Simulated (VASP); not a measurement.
# Adsorption sites of CO on Zn(0001), part 2 of 6

Aim: adsorption energies of CO on the high-symmetry sites of Zn(0001), at a coverage of 1/4.

VASP 6.6.1, plane waves and PAW; the level of theory is named at each step.

So far. Step 3 (The bulk reference, job self-consistent run, k-mesh …): The run ends at a pressure of -0.63 GPa.

### 4. Relaxing the slab

Level of this step: RPBE; plane waves and PAW (Zn) (VASP).

System of this step: Zn(0001). The cell holds 12 atoms: 12 Zn. Cell: a = 5.382 Å, b = 5.382 Å, c = 20.116 Å, α = 90.0°, β = 90.0°, γ = 60.0°. It derives from Zn. 3 layers of hcp Zn, cut at this functional's lattice. Vacuum lies along c.

The free atoms relax, while those held by selective dynamics keep their cut positions.

The input, INCAR:

```
SYSTEM = Zn
PREC = Normal
ENCUT = 440
EDIFF = 1E-05
NELM = 120
ISMEAR = 1
SIGMA = 0.15
LREAL = .FALSE.
ALGO = Fast
GGA = RP
NBANDS = 89
LORBIT = 11
LWAVE = .FALSE.
LCHARG = .FALSE.
KPAR = 4
IBRION = 2
NSW = 40
ISIF = 2
EDIFFG = -0.03
POTIM = 0.4
MAXMIX = 40
IDIPOL = 3
LDIPOL = .TRUE.
DIPOL = 0.5 0.5 0.5
```

The input, POSCAR:

```
Zn
1.0
    5.3823666566      0.0000000000      0.0000000000
    2.6911833283      4.6612662571      0.0000000000
    0.0000000000      0.0000000000     20.1163194799
Zn
12
Selective dynamics
Direct
    0.0000000000      0.0000000000      0.3728316200  F F F
    0.5000000000      0.0000000000      0.3728316200  F F F
    0.0000000000      0.5000000000      0.3728316200  F F F
    0.5000000000      0.5000000000      0.3728316200  F F F
    0.8333333300      0.3333333300      0.5000000000  F F F
    0.3333333300      0.3333333300      0.5000000000  F F F
    0.8333333300      0.8333333300      0.5000000000  F F F
    0.3333333300      0.8333333300      0.5000000000  F F F
    0.0000000000      0.0000000000      0.6271683800  T T T
    0.5000000000      0.0000000000      0.6271683800  T T T
    0.0000000000      0.5000000000      0.6271683800  T T T
    0.5000000000      0.5000000000      0.6271683800  T T T
```

The input, KPOINTS:

```
Automatic mesh
0
Gamma
6 6 1
0 0 0
```

PAW data sets: Zn (PBE family, release 64).

Run with:

```sh
> mpirun -np 4 vasp_std
```

The log of the run:

```text
[banner, memory and clock lines left out]
running    4 mpi-ranks, on    1 nodes
 distrk:  each k-point on    1 cores,    4 groups
 distr:  one band on    1 cores,    1 groups

 POSCAR found type information on POSCAR Zn
 POSCAR found :  1 types and      12 ions
 [... a notice as in an earlier step ...]

 LDA part: xc-table for (Slater+PW92), standard interpolation
 POSCAR, INCAR and KPOINTS ok, starting setup
 FFT: planning ... GRIDC
 FFT: planning ... GRID_SOFT
 FFT: planning ... GRID
 WAVECAR not read
 entering main loop
       N       E                     dE             d eps       ncg     rms          rms(c)
DAV:   1     0.921539624863E+03    0.92154E+03   -0.62264E+04  1246   0.163E+03
DAV:   2     0.887103520045E+02   -0.83283E+03   -0.79888E+03  1246   0.389E+02
DAV:   3    -0.592313991286E+01   -0.94633E+02   -0.92665E+02  1334   0.146E+02
DAV:   4    -0.880335452543E+01   -0.28802E+01   -0.28639E+01  1371   0.276E+01
DAV:   5    -0.882712974220E+01   -0.23775E-01   -0.23769E-01  1370   0.187E+00    0.782E+00
RMM:   6    -0.815353376796E+01    0.67360E+00   -0.41520E+00  1249   0.121E+01    0.619E+00
RMM:   7    -0.814537001371E+01    0.81638E-02   -0.97580E-02  1251   0.204E+00    0.345E+00
RMM:   8    -0.814282486994E+01    0.25451E-02   -0.49447E-02  1251   0.986E-01    0.265E-01
RMM:   9    -0.814345164436E+01   -0.62677E-03   -0.81877E-03  1252   0.586E-01    0.143E-01
RMM:  10    -0.814344574104E+01    0.59033E-05   -0.19680E-03  1252   0.223E-01    0.336E-02
RMM:  11    -0.814348082579E+01   -0.35085E-04   -0.39511E-04  1251   0.103E-01    0.163E-02
RMM:  12    -0.814354835547E+01   -0.67530E-04   -0.10197E-04  1053   0.453E-02    0.958E-03
RMM:  13    -0.814363511455E+01   -0.86759E-04   -0.41829E-05   830   0.231E-02    0.565E-03
RMM:  14    -0.814374070440E+01   -0.10559E-03   -0.21687E-05   777   0.141E-02    0.504E-03
RMM:  15    -0.814378304337E+01   -0.42339E-04   -0.13763E-05   762   0.793E-03    0.172E-03
RMM:  16    -0.814380072100E+01   -0.17678E-04   -0.33038E-06   411   0.326E-03    0.957E-04
RMM:  17    -0.814381446374E+01   -0.13743E-04   -0.18356E-06   367   0.270E-03    0.684E-04
RMM:  18    -0.814383890272E+01   -0.24439E-04   -0.92317E-07   353   0.256E-03    0.565E-04
RMM:  19    -0.814384401824E+01   -0.51155E-05   -0.97415E-08   178   0.180E-03
   1 F= -.81438440E+01 E0= -.81364628E+01  d E =-.814384E+01
 curvature:   0.00 expect dE= 0.000E+00 dE for cont linesearch  0.000E+00
 trial: gam= 0.00000 g(F)=  0.390E-04 g(S)=  0.000E+00 ort = 0.000E+00 (trialstep = 0.100E+01)
 search vector abs. value=  0.390E-04
 reached required accuracy - stopping structural energy minimisation
```

Elapsed: 89 s, on 4 MPI ranks of AMD EPYC 7R43, shared host; peak memory 1.3 GiB.

OUTCAR, selected parts (step 4):

```text
  LATTYP: Found a hexagonal cell.
 ALAT       =     5.3823666566
 C/A-ratio  =     3.7374487402

 Subroutine GETGRP returns: Found 12 space group operations
 (whereof 12 operations were pure point group operations)

The static configuration has the point symmetry D_3h.

 Found      7 irreducible k-points:

   k-points           NKPTS =      7   k-points in BZ     NKDIM =      7   number of bands    NBANDS=     89

   dimension x,y,z NGX =    28 NGY =   28 NGZ =  108
   dimension x,y,z NGXF=    56 NGYF=   56 NGZF=  216

   ENCUT  =  440.0 eV  32.34 Ry    5.69 a.u.   9.21  9.21 34.41*2*pi/ulx,y,z

   NELECT =     144.0000    total number of electrons

 dipolmoment           0.000000      0.000000      0.000001 electrons x Angstroem

 E-fermi :  -1.4727

 k-point     1 :       0.0000    0.0000    0.0000
  band No.  band energies     occupation
    ...
     69      -2.9101      2.00000
     70      -2.9101      2.00000
     71      -2.4744      2.00000
     72      -2.4744      2.00000
     73      -2.4743      2.00000
     74      -0.8699     -0.00000
     75      -0.8698     -0.00000
     76      -0.8698     -0.00000
     77      -0.0107     -0.00000
     78       0.1024     -0.00000
    ...

 k-point     2 :       0.1667   -0.0000    0.0000
  band No.  band energies     occupation
    ...
     69      -2.8842      2.00000
     70      -2.8842      2.00000
     71      -2.1800      2.00000
     72      -1.9396      2.00010
     73      -1.9395      2.00010
     74      -0.3805     -0.00000
     75      -0.3804     -0.00000
     76      -0.1287     -0.00000
     77      -0.0451     -0.00000
     78      -0.0450     -0.00000
    ...

  Total       -4.4382899     -4.4382899     -0.6771593      0.0000000     -0.0000000      0.0000000
  in kB      -14.0896608    -14.0896608     -2.1496893      0.0000000     -0.0000000      0.0000000
  external PRESSURE =     -10.1096703 kB  Pullay stress =       0.0000000 kB

  energy-cutoff  :      440.00
  volume of cell :      504.69
      direct lattice vectors                 reciprocal lattice vectors
     5.382366657  0.000000000  0.000000000     0.185791876 -0.107266990  0.000000000
     2.691183328  4.661266257  0.000000000     0.000000000  0.214533980  0.000000000
     0.000000000  0.000000000 20.116319480     0.000000000  0.000000000  0.049710883

 POSITION                                       TOTAL-FORCE (eV/Angst)
 -----------------------------------------------------------------------------------
      0.00000      0.00000      7.50000        -0.000000     -0.000000      0.015888
      2.69118      0.00000      7.50000        -0.000000      0.000000      0.015888
      1.34559      2.33063      7.50000        -0.000000     -0.000000      0.015888
      4.03677      2.33063      7.50000        -0.000000     -0.000000      0.015888
      5.38237      1.55376     10.05816         0.000000      0.000000     -0.000003
      2.69118      1.55376     10.05816         0.000000      0.000000     -0.000003
      6.72796      3.88439     10.05816         0.000000      0.000000     -0.000003
      4.03677      3.88439     10.05816         0.000000      0.000000     -0.000003
      0.00000      0.00000     12.61632        -0.000000     -0.000000     -0.015885
      2.69118      0.00000     12.61632        -0.000000     -0.000000     -0.015885
      1.34559      2.33063     12.61632        -0.000000     -0.000000     -0.015885
      4.03677      2.33063     12.61632        -0.000000     -0.000000     -0.015885
 -----------------------------------------------------------------------------------
    total drift:                                0.000068      0.000039      0.000080

  FREE ENERGIE OF THE ION-ELECTRON SYSTEM (eV)
  ---------------------------------------------------
  free  energy   TOTEN  =        -8.1438440182 eV

  energy  without entropy=       -8.1217005019  energy(sigma->0) =       -8.13646285

 vacuum level on the upper side and lower side of the slab         2.371         2.371

 total charge
# of ion       s       p       d       tot
------------------------------------------
    1        0.592   0.381   9.712  10.685
    2        0.592   0.381   9.712  10.685
    3        0.592   0.381   9.712  10.685
    4        0.592   0.381   9.712  10.685
    5        0.589   0.412   9.714  10.715
    6        0.589   0.412   9.714  10.715
    7        0.589   0.412   9.714  10.715
    8        0.589   0.412   9.714  10.715
    9        0.592   0.381   9.712  10.685
   10        0.592   0.381   9.712  10.685
   11        0.592   0.381   9.712  10.685
   12        0.592   0.381   9.712  10.685
--------------------------------------------------
tot          7.089   4.701 116.554 128.344

[... 1 part as in an earlier step ...]

[... 7 further parts left out ...]
```

The run keeps the 6 symmetry operations of its start, so it cannot find a distortion of lower symmetry.

Hardly anything moved in the relaxation; the energy changed by under 0.2 meV an atom.

Numbers from this step:

```
electronic cycles       : 19
electrons               : 144
free energy (TOTEN)     : -8.144 eV
energy at zero smearing : -8.136 eV
Fermi energy            : -1.473 eV
dipole moment           : 0, 0, 1.00e-6 e·Å
```

The start already met the threshold, so nothing moved, which says little where the restoring forces are soft.

### 5. Potential and states of the slab

A static run writes the electrostatic potential without exchange and correlation (LVHAR), which is flat in the vacuum and gives the level to count from. The dipole correction cancels the field that unlike faces would set up across the vacuum.

The input, INCAR:

```
SYSTEM = Zn
PREC = Normal
ENCUT = 440
EDIFF = 1E-06
NELM = 120
ISMEAR = 1
SIGMA = 0.15
LREAL = .FALSE.
ALGO = Fast
GGA = RP
NBANDS = 89
LORBIT = 11
LWAVE = .FALSE.
LCHARG = .FALSE.
KPAR = 4
IDIPOL = 3
LDIPOL = .TRUE.
DIPOL = 0.5 0.5 0.5
LVHAR = .TRUE.
LVACPOTAV = .TRUE.
NEDOS = 1500
```

POSCAR is that of step 4.

KPOINTS is that of step 4.

Run with:

```sh
> mpirun -np 4 vasp_std
```

The log of the run:

```text
[... set-up lines as in an earlier step ...]
 entering main loop
       N       E                     dE             d eps       ncg     rms          rms(c)
DAV:   1     0.921539624864E+03    0.92154E+03   -0.62264E+04  1246   0.163E+03
[... 1 cycle as in an earlier step ...]
DAV:   3    -0.592313991296E+01   -0.94633E+02   -0.92665E+02  1334   0.146E+02
DAV:   4    -0.880335452544E+01   -0.28802E+01   -0.28639E+01  1371   0.276E+01
DAV:   5    -0.882712974205E+01   -0.23775E-01   -0.23769E-01  1370   0.187E+00    0.782E+00
RMM:   6    -0.815353376799E+01    0.67360E+00   -0.41520E+00  1307   0.121E+01    0.619E+00
RMM:   7    -0.814537021653E+01    0.81636E-02   -0.97572E-02  1324   0.204E+00    0.345E+00
RMM:   8    -0.814282507865E+01    0.25451E-02   -0.49453E-02  1342   0.986E-01    0.265E-01
RMM:   9    -0.814345164643E+01   -0.62657E-03   -0.81888E-03  1387   0.586E-01    0.143E-01
RMM:  10    -0.814344575352E+01    0.58929E-05   -0.19688E-03  1409   0.223E-01    0.336E-02
RMM:  11    -0.814348096866E+01   -0.35215E-04   -0.39660E-04  1404   0.103E-01    0.163E-02
RMM:  12    -0.814354843621E+01   -0.67468E-04   -0.10115E-04  1420   0.451E-02    0.955E-03
RMM:  13    -0.814363522701E+01   -0.86791E-04   -0.41518E-05  1397   0.236E-02    0.567E-03
RMM:  14    -0.814374038579E+01   -0.10516E-03   -0.20673E-05  1268   0.142E-02    0.501E-03
RMM:  15    -0.814378367450E+01   -0.43289E-04   -0.15086E-05  1017   0.844E-03    0.175E-03
RMM:  16    -0.814380596793E+01   -0.22293E-04   -0.68972E-06   979   0.355E-03    0.819E-04
RMM:  17    -0.814381948552E+01   -0.13518E-04   -0.42628E-07   807   0.174E-03    0.772E-04
RMM:  18    -0.814383789058E+01   -0.18405E-04   -0.40640E-07   571   0.109E-03    0.391E-04
RMM:  19    -0.814384353064E+01   -0.56401E-05   -0.17005E-07   458   0.824E-04    0.259E-04
RMM:  20    -0.814384590799E+01   -0.23774E-05   -0.92851E-08   339   0.657E-04    0.225E-04
RMM:  21    -0.814384607864E+01   -0.17065E-06   -0.47350E-09   248   0.571E-04
 -----------------------------------------------------------------------------
|                                                                             |
|           W    W    AA    RRRRR   N    N  II  N    N   GGGG   !!!           |
|           W    W   A  A   R    R  NN   N  II  NN   N  G    G  !!!           |
|           W    W  A    A  R    R  N N  N  II  N N  N  G       !!!           |
|           W WW W  AAAAAA  RRRRR   N  N N  II  N  N N  G  GGG   !            |
|           WW  WW  A    A  R   R   N   NN  II  N   NN  G    G                |
|           W    W  A    A  R    R  N    N  II  N    N   GGGG   !!!           |
|                                                                             |
|     Did not find any points to average over, which means that no vacuum     |
|     field-free region was found. Please increase the size of  your cell     |
|     in the dimension of the dipole correction to obtain accurate            |
|     workfunction values.                                                    |
|                                                                             |
 -----------------------------------------------------------------------------

   1 F= -.81438461E+01 E0= -.81364647E+01  d E =-.221440E-01
```

It took 1.8 min on 4 MPI ranks; peak memory 1.4 GiB; 7 min of CPU time.

OUTCAR, selected parts (step 5):

```text
   NELECT =     144.0000    total number of electrons

 E-fermi :  -1.4727

 k-point     1 :       0.0000    0.0000    0.0000
  band No.  band energies     occupation
    ...
     69      -2.9102      2.00000
     70      -2.9101      2.00000
     71      -2.4744      2.00000
     72      -2.4744      2.00000
     73      -2.4743      2.00000
     74      -0.8699     -0.00000
     75      -0.8698     -0.00000
     76      -0.8698     -0.00000
     77      -0.0108     -0.00000
     78       0.1024     -0.00000
    ...

  Total       -4.4429239     -4.4429239     -0.6828065      0.0000000     -0.0000000      0.0000000
  in kB      -14.1043715    -14.1043715     -2.1676170      0.0000000     -0.0000000      0.0000000
  external PRESSURE =     -10.1254534 kB  Pullay stress =       0.0000000 kB

 POSITION                                       TOTAL-FORCE (eV/Angst)
 -----------------------------------------------------------------------------------
      0.00000      0.00000      7.50000         0.000000     -0.000000      0.015944
      2.69118      0.00000      7.50000        -0.000000     -0.000000      0.015944
      1.34559      2.33063      7.50000        -0.000000     -0.000000      0.015944
      4.03677      2.33063      7.50000         0.000000     -0.000000      0.015944
      5.38237      1.55376     10.05816        -0.000000      0.000000     -0.000008
      2.69118      1.55376     10.05816         0.000000      0.000000     -0.000008
      6.72796      3.88439     10.05816         0.000000      0.000000     -0.000008
      4.03677      3.88439     10.05816         0.000000      0.000000     -0.000008
      0.00000      0.00000     12.61632        -0.000000     -0.000000     -0.015936
      2.69118      0.00000     12.61632        -0.000000     -0.000000     -0.015936
      1.34559      2.33063     12.61632        -0.000000     -0.000000     -0.015936
      4.03677      2.33063     12.61632        -0.000000     -0.000000     -0.015936
 -----------------------------------------------------------------------------------
    total drift:                                0.000068      0.000039      0.000190

  FREE ENERGIE OF THE ION-ELECTRON SYSTEM (eV)
  ---------------------------------------------------
  free  energy   TOTEN  =        -8.1438460786 eV

  energy  without entropy=       -8.1217020481  energy(sigma->0) =       -8.13646474

 vacuum level on the upper side and lower side of the slab         2.601         2.601

[... 10 parts as in an earlier step ...]

[... 8 further parts left out ...]
```

This step gave:

```yaml
electronic_cycles: 21
vacuum_levels: 2.601, 2.601 eV
work_functions_of_the_upper_and_lower_face: 4.074, 4.074 eV
```

Zero at the Fermi level. Planar average of the electrostatic potential against height:

height (Å), planar average of the electrostatic potential (eV) and a bar from the least value:
```
      0.0       4.08 ##############################
      0.5       4.08 ##############################
      1.0       4.08 ##############################
      1.5       4.08 ##############################
      2.0       4.08 ##############################
      2.5       4.08 ##############################
      3.0       4.07 ##############################
      3.5       4.07 ##############################
      4.0       4.07 ##############################
      4.5       4.05 ##############################
      5.0       4.00 ##############################
      5.5       3.81 #############################
      6.0       3.13 ###########################
      6.5       0.75 ####################
      7.0      -4.06 #####
      7.5      -5.49 #
      8.0      -4.26 ####
      8.5       0.19 ##################
      9.0       0.53 ###################
      9.5      -3.97 #####
     10.0      -5.69 
     10.5      -4.65 ###
     11.0      -0.23 #################
     11.5       0.77 ####################
     12.0      -3.49 #######
     12.5      -5.45 #
     13.0      -4.66 ###
     13.5      -0.41 ################
     14.0       2.80 ##########################
     14.5       3.72 #############################
     15.0       3.97 ##############################
     15.5       4.05 ##############################
     16.0       4.07 ##############################
     16.5       4.07 ##############################
     17.0       4.07 ##############################
     17.5       4.08 ##############################
     18.0       4.08 ##############################
     18.5       4.08 ##############################
     19.0       4.08 ##############################
     19.5       4.08 ##############################
     20.0       4.08 ##############################
```

Density of states in the PAW spheres, an atom over height of the layer and energy from the Fermi level.

Ten even steps from '_' (0.006 states/eV) to '@' (0.412 states/eV), each cell a mean:
```
______
::..::
**==**
------
..--..
::::::
::::::
##@@##
======
==::==
::..::
......
--==--
--==--
::==::
++++++
==--==
--==--
......
------
--++--
##**##
```
Columns: height of the layer (Å) from 7.5 to 12.6; rows upwards: energy from the Fermi level (eV) from -4.9 to 0.5.

The map of layer states is cut here 0.5 eV above the Fermi level, so it leaves out the states above that, and it starts at -5 eV, leaving out a taller peak below that would set the scale.

The vacuum level lies 4.07 eV above the Fermi level at the upper face; both faces agree, as the slab has next to no dipole.

The program found no field-free point at its default tolerance, but its printed level agrees with the flat part of the planar average.

On this mesh the fine structure of the density of states is sampling noise, and high empty states may be cut by the number of bands.

(Part 2 of 6 ends here.)

[Lines on the potential files, build, host, timing and source positions are cut from VASP's logs without a mark.]

[Logs are printed without paths, hosts, clocks, repeated set-up lines and the standing remarks that a program may print on its own settings, such as how far it seeks lower states.]

[Hosts, paths, dates, database ids (printed as entryN), source tags and the programs' standing remarks are cut or masked in the printed files.]

[Runs that stopped without an error message from VASP are left out.]

[In band tables of VASP the shares of atoms and orbitals are scaled to a sum of 1 inside the atoms' spheres.]
